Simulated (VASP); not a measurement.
Computed with HSE06 screened hybrid, VASP's PBE PAW potentials (set 64) (plane waves; VASP).

The input files of a VASP run:

POSCAR:
```
Ga35N35O
1
    4.8683178927    -8.4321738171     0.0000000000
    4.8683178927     8.4321738171     0.0000000000
    0.0000000000     0.0000000000    10.5562839806
Ga N O
35 35 1
Direct
  0.2220349247   0.1111703352   0.2502107932
  0.1108182667   0.2220431832   0.9999678515
  0.2275449934   0.1134570895   0.7489571203
  0.1148085294   0.2232003807   0.5025296517
  0.2216453019   0.4439500798   0.2504121811
  0.1112196952   0.5557735127   0.0001688080
  0.2228857810   0.4442137085   0.7503109495
  0.1111305291   0.5556137644   0.5007148571
  0.2222686687   0.7781533967   0.2507114891
  0.1108748868   0.8888461200   0.0001298973
  0.2225773043   0.7784051659   0.7503004842
  0.1132942715   0.8909960127   0.5015498202
  0.5554603767   0.1112149615   0.2503447570
  0.4443589925   0.2222542693   0.9964395101
  0.5525522425   0.1134494554   0.7490585246
  0.5558843471   0.4453009515   0.2466543644
  0.4449608439   0.5562437586   0.0009420822
  0.5525355038   0.4383631717   0.7499585991
  0.4438863790   0.5577453075   0.5014212823
  0.5553034869   0.7789797602   0.2519731164
  0.4445793940   0.8888705806   0.0000938546
  0.5557447755   0.7779140251   0.7502366425
  0.4441603843   0.8909690676   0.5015549812
  0.8893315328   0.1122500649   0.2516942933
  0.7777541902   0.2219652745   0.0002325754
  0.8891198823   0.1115689636   0.7503890388
  0.7746559082   0.2230466334   0.5024877265
  0.8888581229   0.4440147206   0.2504629693
  0.7779916114   0.5561620888   0.0008605132
  0.8881277504   0.4441510053   0.7503597517
  0.7805233364   0.5577229816   0.5016580826
  0.8899950308   0.7788542310   0.2519301242
  0.7778177306   0.8889668712   0.0007801322
  0.8888835686   0.7779866988   0.7502252641
  0.7782422811   0.8898870165   0.5000941210
  0.2000383438   0.1003281366   0.4317225934
  0.1105243724   0.2233435783   0.1876491196
  0.2196693805   0.1098209387   0.9405586264
  0.1110843849   0.2225189785   0.6900790949
  0.2235612801   0.4449226062   0.4388895346
  0.1110288189   0.5555485592   0.1888513787
  0.2227243039   0.4451670564   0.9386317261
  0.1110142860   0.5552584774   0.6890119774
  0.2217130231   0.7769983869   0.4391889461
  0.1106557159   0.8874930984   0.1877259858
  0.2219368431   0.7772945540   0.9384395145
  0.1105152649   0.8882196131   0.6896159831
  0.5664677459   0.1003888208   0.4318273988
  0.4448479764   0.2233800744   0.1884242676
  0.5567453940   0.1099124272   0.9406283315
  0.4444323248   0.2222600823   0.7031466666
  0.4439889091   0.5563675000   0.1897507540
  0.5570771963   0.4474917201   0.9413060699
  0.4453825694   0.5554452712   0.6881384531
  0.5552668049   0.7774766760   0.4400138383
  0.4432502511   0.8876021203   0.1877467465
  0.5559029528   0.7777540181   0.9387171992
  0.4443951605   0.8882362877   0.6896748866
  0.8896640535   0.1128517415   0.4399315296
  0.7791920558   0.2233734423   0.1878174824
  0.8886489737   0.1107678208   0.9386660247
  0.7780809580   0.2224817514   0.6900546083
  0.8879534590   0.4448496586   0.4389349242
  0.7788632580   0.5562663965   0.1896734787
  0.8891243061   0.4450224604   0.9386545000
  0.7768062427   0.5554309322   0.6882826057
  0.8887762209   0.7774300178   0.4400082135
  0.7778523266   0.8892319997   0.1895724541
  0.8885029731   0.7777669442   0.9386867996
  0.7779709107   0.8892878374   0.6887001605
  0.5702171344   0.4736684069   0.4293859162
```

### INCAR
```
AEXX=0.25
ALGO=Normal
EDIFF=1E-5
ENCUT=400
GGA=PE
HFSCREEN=0.2
ISIF=0
ISMEAR=0
ISPIN=2
ISYM=0
LASPH=.True.
LCHARG=.False.
LHFCALC=.True.
LMAXMIX=4
LORBIT=10
LREAL=Auto
LWAVE=.False.
MAGMOM=71*0.0141
NELECT=287.0
NELM=50
NELMIN=4
NUPDOWN=1
PREC=Normal
PRECFOCK=Fast
SIGMA=0.05
SYSTEM=Ga35N35O
```

### KPOINTS
```
Automatic mesh
0
Gamma
1 1 1
0 0 0
```

POTCAR, in this order: Ga N O (PBE.64 set). Program: vasp_gam. Read from the step before: WAVECAR.

The run wrote:

File OUTCAR:
```
 ion  position               nearest neighbor table
   1  0.222  0.111  0.250-  36 1.93  49 1.99  45 2.00  37 2.00  32 3.23  10 3.24   2 3.24  12 3.24
                             5 3.24   4 3.24   9 3.24  24 3.24  13 3.25  16 3.25  14 3.27
   2  0.111  0.222  1.000-  38 1.97  37 1.98  61 1.98  42 1.99  26 3.23   7 3.23   1 3.24   5 3.24
                            25 3.24  33 3.24  10 3.24  14 3.25   6 3.25  24 3.25  17 3.25   3 3.26
   3  0.228  0.113  0.749-  51 1.89  47 2.00  39 2.00  38 2.02  18 3.16  15 3.16  14 3.19   4 3.21
                            12 3.22  11 3.24   7 3.24  10 3.26   2 3.26  34 3.28  26 3.29
   4  0.115  0.223  0.503-  36 1.92  39 1.98  40 1.99  59 2.01   3 3.21   7 3.21  12 3.23  19 3.23
                            26 3.24   1 3.24   5 3.25   8 3.25  24 3.26  35 3.26  27 3.31
   5  0.222  0.444  0.250-  37 1.97  52 1.98  41 1.98  40 1.99  24 3.23  17 3.24   6 3.24   2 3.24
                             8 3.24  28 3.24   1 3.24  19 3.25   4 3.25  16 3.25   9 3.25  20 3.26
   6  0.111  0.556  0.000-  46 1.98  65 1.98  42 1.98  41 1.99  11 3.24   5 3.24  30 3.24  28 3.24
                             7 3.24   9 3.24  21 3.24  10 3.24  29 3.25  17 3.25   2 3.25  25 3.25
   7  0.223  0.444  0.750-  39 1.97  54 1.99  43 1.99  42 1.99   4 3.21  19 3.22   2 3.23   8 3.24
                            18 3.24   6 3.24  17 3.24   3 3.24  26 3.24  22 3.25  11 3.26  30 3.26
   8  0.111  0.556  0.501-  44 1.98  43 1.99  40 1.99  63 1.99  31 3.23  19 3.23  11 3.24  30 3.24
                             7 3.24   9 3.24   5 3.24  28 3.24  23 3.25   4 3.25  12 3.26  27 3.26
   9  0.222  0.778  0.251-  45 1.98  56 1.98  41 1.99  44 1.99   8 3.24  20 3.24  32 3.24  10 3.24
                            12 3.24   6 3.24  23 3.24  21 3.24  13 3.24   1 3.24  28 3.25   5 3.25
  10  0.111  0.889  0.000-  38 1.97  45 1.98  69 1.98  46 1.99  34 3.23  11 3.23   1 3.24  29 3.24
                             9 3.24  33 3.24   2 3.24   6 3.24  32 3.25  14 3.25  21 3.25   3 3.26
  11  0.223  0.778  0.750-  58 1.98  47 1.98  46 1.99  43 1.99  23 3.22  12 3.22  21 3.23  10 3.23
                             8 3.24   6 3.24  15 3.24   3 3.24  22 3.25  34 3.25   7 3.26  30 3.26
  12  0.113  0.891  0.502-  36 1.92  47 1.99  44 1.99  67 2.00   3 3.22  23 3.22  11 3.22   4 3.23
                            34 3.24   1 3.24  32 3.24   9 3.24  31 3.24   8 3.26  35 3.26
  13  0.555  0.111  0.250-  48 1.92  49 1.99  56 2.00  60 2.00  20 3.23  23 3.24  25 3.24  21 3.24
                            27 3.24  28 3.24   9 3.24  24 3.25   1 3.25  16 3.25  14 3.27
  14  0.444  0.222  0.996-  38 1.98  50 1.98  53 1.99  49 2.03  18 3.18   3 3.19  15 3.19  16 3.24
                             2 3.25  10 3.25  21 3.25  25 3.25  17 3.25  29 3.25   1 3.27  13 3.27
  15  0.553  0.113  0.749-  51 1.89  58 2.00  62 2.00  50 2.02  18 3.16   3 3.16  14 3.19  27 3.21
                            23 3.22  11 3.24  30 3.24  21 3.26  25 3.26  22 3.28  26 3.29
  16  0.556  0.445  0.247-  71 1.94  49 1.97  52 1.97  64 1.97  17 3.20  29 3.20  14 3.24   5 3.25
                            28 3.25  32 3.25  13 3.25   1 3.25  20 3.25  19 3.29  31 3.29
  17  0.445  0.556  0.001-  53 1.97  57 1.98  42 1.99  52 1.99  16 3.20   5 3.24  22 3.24  33 3.24
                            21 3.24   7 3.24  29 3.24   6 3.25  20 3.25  14 3.25   2 3.25  18 3.26
  18  0.553  0.438  0.750-  51 1.89  66 2.00  54 2.00  53 2.02  15 3.16   3 3.16  14 3.18   7 3.24
                            30 3.24  31 3.25  19 3.25  29 3.26  17 3.26  22 3.29  34 3.29
  19  0.444  0.558  0.501-  71 1.94  55 1.96  54 1.97  40 1.97  22 3.22   7 3.22  20 3.23   8 3.23
                             4 3.23  23 3.24  35 3.24   5 3.25  18 3.25  31 3.28  16 3.29
  20  0.555  0.779  0.252-  56 1.98  55 1.99  52 1.99  68 1.99  35 3.22  19 3.23  13 3.23  23 3.24
                             9 3.24  21 3.25  17 3.25  33 3.25  24 3.25  16 3.25   5 3.26  32 3.26
  21  0.445  0.889  0.000-  50 1.97  56 1.98  57 1.98  46 1.99  11 3.23  22 3.23  13 3.24  17 3.24
                             9 3.24  25 3.24  33 3.24   6 3.24  20 3.25  14 3.25  10 3.25  15 3.26
  22  0.556  0.778  0.750-  58 1.98  70 1.98  54 1.99  57 1.99  19 3.22  21 3.23  23 3.24  35 3.24
                            17 3.24  33 3.24  34 3.24   7 3.25  11 3.25  26 3.25  15 3.28  18 3.29
  23  0.444  0.891  0.502-  48 1.92  58 1.99  44 1.99  55 2.00  15 3.22  12 3.22  11 3.22  27 3.23
                            22 3.24  13 3.24  20 3.24   9 3.24  19 3.24   8 3.25  35 3.26
  24  0.889  0.112  0.252-  60 1.98  37 1.98  59 1.99  68 1.99  35 3.22  28 3.23   5 3.23   1 3.24
                            25 3.24  13 3.25   2 3.25  20 3.25  32 3.25  33 3.25  27 3.26   4 3.26
  25  0.778  0.222  0.000-  50 1.97  60 1.98  61 1.98  65 1.99  26 3.23  30 3.24  28 3.24  13 3.24
                             2 3.24  33 3.24  21 3.24  24 3.24  14 3.25   6 3.25  29 3.25  15 3.26
  26  0.889  0.112  0.750-  62 1.98  39 1.98  70 1.98  61 1.99   2 3.23  25 3.23   4 3.24  35 3.24
                            27 3.24  33 3.24  30 3.24   7 3.24  34 3.25  22 3.25   3 3.29  15 3.29
  27  0.775  0.223  0.502-  48 1.92  62 1.98  63 1.99  59 2.01  15 3.21  30 3.21  23 3.23  31 3.23
                            26 3.24  13 3.24  28 3.25   8 3.26  24 3.26  35 3.26   4 3.31
  28  0.889  0.444  0.250-  60 1.97  64 1.98  41 1.98  63 1.99  24 3.23  29 3.24  25 3.24   8 3.24
                             6 3.24   5 3.24  13 3.24  31 3.25  27 3.25  16 3.25   9 3.25  32 3.25
  29  0.778  0.556  0.001-  53 1.97  69 1.98  65 1.99  64 1.99  16 3.20  28 3.24  34 3.24  10 3.24
                            30 3.24  33 3.24  17 3.24   6 3.25  32 3.25  14 3.25  25 3.25  18 3.26
  30  0.888  0.444  0.750-  62 1.97  65 1.99  43 1.99  66 1.99  27 3.21  31 3.22  25 3.24   8 3.24
                             6 3.24  18 3.24  29 3.24  26 3.24  15 3.24  34 3.25  11 3.26   7 3.26
  31  0.781  0.558  0.502-  71 1.94  67 1.96  66 1.97  63 1.97  34 3.21  30 3.22  32 3.23   8 3.23
                            27 3.23  12 3.24  35 3.25  28 3.25  18 3.25  19 3.28  16 3.29
  32  0.890  0.779  0.252-  45 1.98  67 1.99  68 1.99  64 1.99  35 3.22  31 3.23   1 3.23  12 3.24
                             9 3.24  10 3.25  33 3.25  29 3.25  24 3.25  16 3.25  28 3.25  20 3.26
  33  0.778  0.889  0.001-  61 1.98  69 1.98  57 1.98  68 1.99  17 3.24  34 3.24  22 3.24  29 3.24
                            26 3.24  25 3.24   2 3.24  10 3.24  21 3.24  32 3.25  20 3.25  24 3.25
  34  0.889  0.778  0.750-  47 1.98  70 1.98  66 1.99  69 1.99  31 3.21  10 3.23  12 3.24  35 3.24
                            29 3.24  33 3.24  22 3.24  30 3.25  26 3.25  11 3.25   3 3.28  18 3.29
  35  0.778  0.890  0.500-  55 1.98  67 1.98  59 1.98  70 1.99  24 3.22  32 3.22  20 3.22  26 3.24
                            22 3.24  34 3.24  19 3.24  31 3.25  12 3.26  23 3.26   4 3.26  27 3.26
  36  0.200  0.100  0.432-   4 1.92  12 1.92   1 1.93
  37  0.111  0.223  0.188-   5 1.97   2 1.98  24 1.98   1 2.00
  38  0.220  0.110  0.941-  10 1.97   2 1.97  14 1.98   3 2.02
  39  0.111  0.223  0.690-   7 1.97  26 1.98   4 1.98   3 2.00
...
```

**OSZICAR**
```
       N       E                     dE             d eps       ncg     rms          rms(c)
DAV:   1    -0.515231029238E+03   -0.51523E+03   -0.22365E+01   728   0.125E+01    0.953E+00
DAV:   2    -0.515407327949E+03   -0.17630E+00   -0.78962E-01   848   0.162E+00    0.651E+00
DAV:   3    -0.515360979196E+03    0.46349E-01   -0.38609E-02   860   0.529E-01    0.379E+00
DAV:   4    -0.515341749260E+03    0.19230E-01   -0.20166E-02   824   0.283E-01    0.215E+00
DAV:   5    -0.515335604593E+03    0.61447E-02   -0.43200E-03   832   0.138E-01    0.119E+00
DAV:   6    -0.515333459997E+03    0.21446E-02   -0.16019E-03   808   0.956E-02    0.660E-01
DAV:   7    -0.515332733492E+03    0.72650E-03   -0.33157E-04   816   0.480E-02    0.368E-01
DAV:   8    -0.515332493464E+03    0.24003E-03   -0.17190E-04   832   0.341E-02    0.203E-01
DAV:   9    -0.515332424371E+03    0.69093E-04   -0.62798E-05   724   0.186E-02    0.113E-01
DAV:  10    -0.515332403448E+03    0.20923E-04   -0.29884E-05   616   0.148E-02    0.621E-02
DAV:  11    -0.515332399790E+03    0.36585E-05   -0.20299E-05   560   0.115E-02
   1 F= -.51533240E+03 E0= -.51533240E+03  d E =-.339015E-15  mag=     1.0000
```

OUTCAR:
```
------------------------ aborting loop because EDIFF is reached ----------------------------------------
  volume of cell :      866.68
      direct lattice vectors                 reciprocal lattice vectors
     4.868317893 -8.432173817  0.000000000     0.102704879 -0.059296690  0.000000000
     4.868317893  8.432173817  0.000000000     0.102704879  0.059296690  0.000000000
     0.000000000  0.000000000 10.556283981     0.000000000  0.000000000  0.094730305
  FREE ENERGIE OF THE ION-ELECTRON SYSTEM (eV)
  ---------------------------------------------------
  free  energy   TOTEN  =      -515.3323997897 eV

  energy  without entropy=     -515.3323997897  energy(sigma->0) =     -515.33239979

  exchange ACFDT corr.  =         0.00000000  see jH, gK, PRB 81, 115126

 total charge

# of ion       s       p       d       tot
------------------------------------------
    1        1.015   1.416   0.392   2.823
    2        1.016   1.415   0.391   2.822
    3        1.017   1.418   0.400   2.836
    4        1.024   1.427   0.394   2.845
    5        1.015   1.407   0.388   2.810
    6        1.014   1.403   0.386   2.804
    7        1.014   1.402   0.385   2.801
    8        1.014   1.394   0.382   2.790
    9        1.014   1.404   0.386   2.805
   10        1.017   1.416   0.392   2.824
   11        1.015   1.407   0.388   2.810
   12        1.021   1.429   0.396   2.845
   13        1.015   1.415   0.392   2.823
   14        1.003   1.368   0.374   2.746
   15        1.017   1.418   0.400   2.835
   16        0.998   1.367   0.399   2.765
   17        1.016   1.412   0.389   2.817
   18        1.019   1.423   0.402   2.845
   19        1.006   1.378   0.402   2.785
   20        1.012   1.395   0.382   2.790
   21        1.016   1.415   0.391   2.823
   22        1.014   1.402   0.386   2.801
   23        1.021   1.428   0.396   2.844
   24        1.012   1.393   0.381   2.786
   25        1.016   1.415   0.391   2.822
   26        1.014   1.408   0.389   2.811
   27        1.024   1.427   0.394   2.845
   28        1.015   1.408   0.388   2.811
   29        1.016   1.411   0.389   2.817
   30        1.014   1.401   0.385   2.800
   31        1.006   1.377   0.401   2.784
   32        1.012   1.395   0.382   2.790
   33        1.013   1.399   0.384   2.796
   34        1.014   1.402   0.386   2.802
   35        1.011   1.392   0.381   2.784
   36        1.251   2.383   0.000   3.634
   37        1.227   2.461   0.000   3.688
   38        1.229   2.460   0.000   3.689
   39        1.225   2.463   0.000   3.688
   40        1.226   2.458   0.000   3.685
   41        1.226   2.460   0.000   3.686
   42        1.226   2.460   0.000   3.686
   43        1.226   2.458   0.000   3.684
   44        1.226   2.459   0.000   3.685
   45        1.227   2.462   0.000   3.688
   46        1.226   2.462   0.000   3.688
   47        1.225   2.461   0.000   3.687
   48        1.251   2.384   0.000   3.635
   49        1.227   2.447   0.000   3.674
   50        1.229   2.460   0.000   3.689
   51        1.229   2.457   0.000   3.686
   52        1.226   2.462   0.000   3.689
   53        1.230   2.460   0.000   3.690
   54        1.225   2.459   0.000   3.684
   55        1.231   2.456   0.000   3.687
   56        1.227   2.461   0.000   3.688
   57        1.226   2.462   0.000   3.688
   58        1.225   2.461   0.000   3.687
   59        1.239   2.427   0.000   3.666
   60        1.227   2.461   0.000   3.688
   61        1.226   2.463   0.000   3.689
   62        1.225   2.462   0.000   3.688
   63        1.226   2.458   0.000   3.685
   64        1.226   2.462   0.000   3.689
   65        1.226   2.460   0.000   3.686
   66        1.225   2.459   0.000   3.684
   67        1.231   2.456   0.000   3.687
   68        1.226   2.456   0.000   3.682
   69        1.226   2.462   0.000   3.688
   70        1.226   2.461   0.000   3.687
   71        1.576   3.517   0.000   5.093
--------------------------------------------------
tot         80.075 138.610  13.644 232.329

 magnetization (x)

# of ion       s       p       d       tot
------------------------------------------
    1       -0.005  -0.009   0.007  -0.007
    2       -0.000  -0.000   0.000  -0.001
    3       -0.000   0.001   0.000   0.001
    4       -0.008  -0.007   0.011  -0.005
    5        0.000   0.000   0.000   0.000
    6        0.000  -0.000   0.000   0.000
    7       -0.000  -0.000   0.000  -0.000
    8       -0.000  -0.000  -0.000  -0.001
    9       -0.000  -0.000  -0.000  -0.000
   10       -0.000  -0.000   0.000  -0.000
   11       -0.000  -0.000  -0.000  -0.000
   12       -0.005  -0.009   0.006  -0.008
   13       -0.004  -0.009   0.007  -0.007
   14       -0.000  -0.001   0.000  -0.001
...
```
(Selected blocks of OUTCAR.)

The cell is charged, with a uniform compensating background. The supercell is sampled at Γ alone, which is coarse: total energies, pressure and levels can be off, energies of defects by several tenths of an eV.

The cell is a supercell with a defect, built from GaN (wurtzite): O_N-vac_Ga, charge -1. The cell's shape comes from a PBE relaxation.
